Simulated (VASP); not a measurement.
Given:

```xyz
16
Lattice="3.6254 0.0000 0.0000 0.0000 2.5635 0.0000 0.0000 0.0000 25.2973" Properties=species:S:1:pos:R:3 pbc="T T T"
B      0.0000     0.0000    17.1349
B      1.8127     1.2818    15.8531
B      0.0000     0.0000    14.5713
B      1.8127     1.2818    13.2895
B      3.6254     0.0000    12.0078
B      1.8127     1.2818    10.7260
B      3.6254     0.0000     9.4442
B      1.8127     1.2818     8.1625
N      0.9063     0.0000    15.8531
N      2.7190     1.2818    17.1349
N      0.9063     0.0000    13.2895
N      2.7190     1.2818    14.5713
N      0.9063     0.0000    10.7260
N      2.7190     1.2818    12.0078
N      0.9063     0.0000     8.1625
N      2.7190     1.2818     9.4442
```

These are PBE GGA, VASP's PBE PAW potentials (set 64) (plane waves; VASP) values and carry that method's errors. Settings: PREC = Normal, EDIFF = 1E-5, 450 eV cut-off, 6×8×1 Γ-centred mesh, Gaussian smearing of 0.050 eV, potentials B N.

At this cut-off the stress carries a Pulay error, which pulls relaxed volumes low.

Question: The ions are relaxed. Give the cell that the relaxation ends in.

Answer: 
```xyz
16
Lattice="3.6254 0.0000 0.0000 0.0000 2.5635 0.0000 0.0000 0.0000 25.2973" Properties=species:S:1:pos:R:3 pbc="T T T"
B      3.4533     0.0000    16.9213
B      1.8192     1.2818    15.9142
B      0.0109     0.0000    14.5610
B      1.8317     1.2818    13.2945
B      0.0190     0.0000    12.0028
B      1.8236     1.2818    10.7363
B      0.0065     0.0000     9.3831
B      1.6406     1.2818     8.3760
N      0.9391     0.0000    15.8896
N      2.7885     1.2818    17.1378
N      0.9256     0.0000    13.2933
N      2.7334     1.2818    14.5717
N      0.9207     0.0000    10.7256
N      2.7383     1.2818    12.0040
N      0.9758     0.0000     8.1595
N      2.7518     1.2818     9.4077
```

Question: How much energy does the relaxation gain?

Answer: The energy (σ→0) changes by -134.1 meV/atom, in 20 ionic steps.

```tsv
step	E(σ→0) (eV)	max force (eV/Å)	pressure (GPa)	volume (Å³)
1	-134.2602	6.237	-4.54	235.11
2	-135.5689	3.218	-0.53	235.11
3	-136.1581	1.282	-2.08	235.11
4	-136.1587	1.299	-2.13	235.11
5	-136.3612	0.620	-1.93	235.11
6	-136.3615	0.624	-1.91	235.11
7	-136.3825	0.586	-1.28	235.11
8	-136.3877	0.331	-1.49	235.11
9	-136.3958	0.197	-1.21	235.11
10	-136.3959	0.158	-1.25	235.11
11	-136.3995	0.111	-1.11	235.11
12	-136.3996	0.124	-1.09	235.11
13	-136.4025	0.073	-1.00	235.11
14	-136.4030	0.093	-0.94	235.11
15	-136.4045	0.048	-0.90	235.11
16	-136.4046	0.048	-0.89	235.11
17	-136.4046	0.056	-0.88	235.11
18	-136.4051	0.036	-0.82	235.11
19	-136.4051	0.038	-0.82	235.11
20	-136.4053	0.019	-0.77	235.11
```

The cell is a thin slab with vacuum, built from BN (zinc blende): (110) face.
